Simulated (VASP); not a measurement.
A convergence study with VASP on CsCl (space group no. 221 when undisturbed): a few settings are varied, all else stays as given below, so the limit is that of these other settings. One atom is moved off its site, so that forces are finite.

```xyz
2
Lattice="4.1406 0.0000 0.0000 0.0000 4.1406 0.0000 0.0000 0.0000 4.1406" Properties=species:S:1:pos:R:3 pbc="T T T"
Cs     0.0000     0.0000     0.0500
Cl     2.0703     2.0703     2.0703
```

Computed with PBE GGA, VASP's PBE PAW potentials (set 64) (plane waves; VASP). The last row used: 300 eV cut-off, 6×6×6 Γ-centred mesh, Fermi-Dirac smearing of 0.020 eV, potentials Cs_sv Cl.

```tsv
setting	pressure (GPa)	irreducible k-points
NBANDS = 8	0.64	40
NBANDS = 9	0.64	40
NBANDS = 10	0.64	40
NBANDS = 11	0.64	40
NBANDS = 12	0.64	40
NBANDS = 14	0.64	40
NBANDS = 18	0.64	40
NBANDS = 24	0.63	40
NBANDS = 40	0.64	40
```

VASP warned of too few bands at NBANDS = 8.

Left out are rungs that failed or repeat a setting and relaxations that didn't move; long series are thinned to 24 rows.

The structure is a typed CsCl crystal (space group no. 221). The cell was not relaxed at this level, it is distorted from the ideal structure. At NBANDS = 8 every band is occupied, hence the warning, yet the pressure agrees with that at 40 bands.
